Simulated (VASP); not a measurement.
# Si (P6_3/mmc) in VASP: single point with LDA

Aim: the single point of Si with LDA.

Program: VASP 6.6.1. These are calculated values, not measurements. Logs are shortened: lines on timing, memory, paths and dates and some standing lists are left out, and cuts for length are marked.

### 1 The cell of the first run

Symmetry: P6_3/mmc, No. 194, hexagonal system. Conventional cell: a = 2.655 Å, b = 2.655 Å, c = 4.520 Å, α = 90.00°, β = 90.00°, γ = 120.00°. Si (site symmetry -6m2) has 12 Si at 2.65 to 2.73 Å within 3.5 Å.

This isn't the form of Si at room conditions, which is diamond.

### 2 Single point, LDA (13.79 Å³/atom)

The input, POSCAR:

```
Si
1.0
    2.6547784576      0.0000000000      0.0000000000
   -1.3273892288      2.2991055857      0.0000000000
    0.0000000000      0.0000000000      4.5198932311
Si
2
Direct
    0.3333333333      0.6666666667      0.2500000000
    0.6666666667      0.3333333333      0.7500000000
```

The input, INCAR.step1:

```
ALGO = Normal ; EDIFF = 1E-7
ENCUT = 520 ; ISIF = 2
ISMEAR = -1 ; LASPH = True
LCHARG = True ; LREAL = False
LWAVE = False ; NBANDS = 11
NELM = 60 ; PREC = Accurate
SIGMA = 0.1
```

The input, KPOINTS.step1:

```
k-points
0
Gamma
  15 15 8
```

The input, INCAR.step2:

```
ALGO = Normal ; EDIFF = 1E-7
ENCUT = 520 ; ICHARG = 11
ISIF = 2 ; ISMEAR = -5
LASPH = True ; LCHARG = False
LORBIT = 11 ; LREAL = False
LWAVE = False ; NBANDS = 11
NEDOS = 2001 ; NELM = 60
PREC = Accurate ; SIGMA = 0.1
```

The input, KPOINTS.step2:

```
k-points
0
Gamma
  23 23 12
```

Potentials or basis: VASP PAW LDA potentials, release 64 (Si).

Command:

```sh
$ cat potpaw_LDA.64/Si/POTCAR > POTCAR
$ cp INCAR.step1 INCAR
$ cp KPOINTS.step1 KPOINTS
$ mpirun -np 1 vasp_std > vasp.out
$ cp INCAR.step2 INCAR
$ cp KPOINTS.step2 KPOINTS
$ mpirun -np 1 vasp_std > vasp.out
```

OUTCAR:

```text
EDIFF = 1E-7
   ENCUT = 520
   ICHARG = 11
   ISIF = 2
   ISMEAR = -5
   LASPH = True
   LORBIT = 11
   LREAL = False
   NELM = 60
   PREC = Accurate

 ion  position               nearest neighbor table
   1  0.333  0.667  0.250-   2 2.73   2 2.73   2 2.73   2 2.73   2 2.73   2 2.73
   2  0.667  0.333  0.750-   1 2.73   1 2.73   1 2.73   1 2.73   1 2.73   1 2.73

  LATTYP: Found a hexagonal cell.
 ALAT       =     2.6547784576
 C/A-ratio  =     1.7025500633

  Lattice vectors:

 A1 = (   2.6547784576,   0.0000000000,   0.0000000000)
 A2 = (  -1.3273892288,   2.2991055857,   0.0000000000)
 A3 = (   0.0000000000,   0.0000000000,   4.5198932311)

Analysis of symmetry for initial positions (statically):
=====================================================================
 Subroutine PRICEL returns:
 Original cell was already a primitive cell.

 Routine SETGRP: Setting up the symmetry group for a
 hexagonal supercell.

 Subroutine GETGRP returns: Found 24 space group operations
 (whereof 12 operations were pure point group operations)
 out of a pool of 24 trial point group operations.

The static configuration has the point symmetry D_3d.
 The point group associated with its full space group is D_6h.

Analysis of symmetry for dynamics (positions and initial velocities):
=====================================================================
 Subroutine PRICEL returns:
 Original cell was already a primitive cell.

 Routine SETGRP: Setting up the symmetry group for a
 hexagonal supercell.

 Subroutine GETGRP returns: Found 24 space group operations
 (whereof 12 operations were pure point group operations)
 out of a pool of 24 trial point group operations.

The dynamic configuration has the point symmetry D_3d.
 The point group associated with its full space group is D_6h.

 Subroutine INISYM returns: Found 24 space group operations
 (whereof 12 operations are pure point group operations),
 and found     1 'primitive' translations

----------------------------------------------------------------------------------------

                                     Primitive cell

  volume of cell :      27.5877

  direct lattice vectors                    reciprocal lattice vectors
     2.654778458  0.000000000  0.000000000     0.376679266  0.217475875  0.000000000
    -1.327389229  2.299105586  0.000000000     0.000000000  0.434951751  0.000000000
     0.000000000  0.000000000  4.519893231     0.000000000  0.000000000  0.221244164

  length of vectors
     2.654778458  2.654778458  4.519893231     0.434951751  0.434951751  0.221244164

[... 95 lines left out ...]
   EMIN   =  10.00;   EMAX   =-10.00  energy-range for DOS
   EFERMI =   0.00;   METHOD = LEGACY
   ISMEAR =    -5;   SIGMA  =   0.10  broadening in eV -4-tet -1-fermi 0-gaus
   EFERMI_NEDOS =   21; number of points for ismear=-14 and -15
   IALGO  =     38    algorithm
   IMIX   =      4    mixing-type and parameters
     AMIX     =   0.40;   BMIX     =  1.00
     AMIX_MAG =   1.60;   BMIX_MAG =  1.00
  volume/ion in A,a.u.               =      13.79        93.09
  Fermi-wavevector in a.u.,A,eV,Ry     =   1.083593  2.047695 15.975617  1.174175
  Thomas-Fermi vector in A             =   2.219663
   LORBIT       =     11    0 simple, 1 ext, 2 COOP (PROOUT), +10 PAW based schemes
   GGA     = CA    functional components
   LHFCALC =     F    Hartree Fock is set to
   AEXX    =    0.0000 exact exchange contribution
   IVDW    =     0    specifies the selected vdW correction
   LEPSILON=     F    determine dielectric tensor
   LRPA    =     F    only Hartree local field effects (RPA)
 non-spin polarized calculation
 Fermi weights with tetrahedron method with Bloechl corrections
  energy-cutoff  :      520.00
  volume of cell :       27.59
 maximum number of plane-waves:       764
 NGX is ok and might be reduce to    20

 number of electron       8.0000001 magnetization

 Free energy of the ion-electron system (eV)
  ---------------------------------------------------
  ext. energy  EPLUGINS =         0.00000000
  ---------------------------------------------------
  free energy    TOTEN  =       -11.08243212 eV

  energy without entropy =      -11.08243212  energy(sigma->0) =      -11.08243212

 E-fermi :  10.8063     XC(G=0): -11.4577

 val. band max:       10.9430284419   @ k =   0.1739   0.1739   0.1667
 cond. band min:      10.6819257321   @ k =   0.3913   0.0000   0.1667
 fundamental gap:     -0.2611027097
 Fermi energy:        10.8063366557

 k-point     1 :       0.0000    0.0000    0.0000
  band No.  band energies     occupation
      1      -4.0702      2.00000
      2       2.4452      2.00000
      3       3.3883      2.00000
      4      19.8980      0.00000
      5      19.8980      0.00000
      6      21.1711      0.00000
      7      21.1711      0.00000
      8      21.3657      0.00000
      9      21.7179      0.00000
     10      24.3700      0.00000
     11      24.9379      0.00000
[... 309 lines left out ...]
 k-point    24 :       0.0870    0.0870    0.0000
  band No.  band energies     occupation
      1      -3.4489      2.00000
      2       3.0565      2.00000
      3       3.9755      2.00000
      4      15.4895      0.00000
      5      15.9069      0.00000
      6      20.6319      0.00000
      7      20.7919      0.00000
      8      20.9619      0.00000
      9      22.0409      0.00000
     10      22.7466      0.00000
     11      23.9468      0.00000

 [... further k-points ...]
[... 5 lines left out ...]
  --------------------------------------------------------------------------------------
  -------------------------------------------------------------------------------------
  Total       -0.0131770     -0.0131770      0.0443361     -0.0000000      0.0000000      0.0000000
  in kB       -0.7652644     -0.7652644      2.5748527     -0.0000000      0.0000000      0.0000000
  external PRESSURE =       0.3481080 kB  Pullay stress =       0.0000000 kB

 VOLUME and BASIS-vectors are now :
 -----------------------------------------------------------------------------
  energy-cutoff  :      520.00
  volume of cell :       27.59
      direct lattice vectors                 reciprocal lattice vectors
     2.654778458  0.000000000  0.000000000     0.376679266  0.217475875  0.000000000
    -1.327389229  2.299105586  0.000000000     0.000000000  0.434951751  0.000000000
     0.000000000  0.000000000  4.519893231     0.000000000  0.000000000  0.221244164

 POSITION                                       TOTAL-FORCE (eV/Angst)
 -----------------------------------------------------------------------------------
     -0.00000      1.53274      1.12997        -0.000000      0.000000      0.000000
      1.32739      0.76637      3.38992         0.000000     -0.000000      0.000000
 -----------------------------------------------------------------------------------
    total drift:                                0.000000     -0.000000      0.000000

  FREE ENERGIE OF THE ION-ELECTRON SYSTEM (eV)
  ---------------------------------------------------
  free  energy   TOTEN  =       -11.0824321245 eV

  energy  without entropy=      -11.0824321245  energy(sigma->0) =      -11.08243212

 total charge

# of ion       s       p       d       tot
------------------------------------------
    1        0.833   0.748   0.000   1.582
    2        0.833   0.748   0.000   1.582
--------------------------------------------------
tot          1.667   1.496   0.000   3.163
```

OUTCAR.step1:

```text
EDIFF = 1E-7
   ENCUT = 520
   ISIF = 2
   ISMEAR = -1
   LASPH = True
[... 560 lines left out ...]
     -0.00000      1.53274      1.12997        -0.000000     -0.000000      0.000000
      1.32739      0.76637      3.38992         0.000000      0.000000      0.000000
 -----------------------------------------------------------------------------------
    total drift:                                0.000000     -0.000000      0.000000

  FREE ENERGIE OF THE ION-ELECTRON SYSTEM (eV)
  ---------------------------------------------------
  free  energy   TOTEN  =       -11.0974314604 eV

  energy  without entropy=      -11.0713651035  energy(sigma->0) =      -11.08439828
```

It took 84 s on 1 thread of Intel Xeon Platinum 8375C at 2.90GHz (Ice Lake), shared host; peak memory 0.2 GiB.

Results:

```
Valence electrons inside the program's atomic spheres : Si 1.58
```

Caveat: tetrahedron occupations give inexact forces and stress in metals.
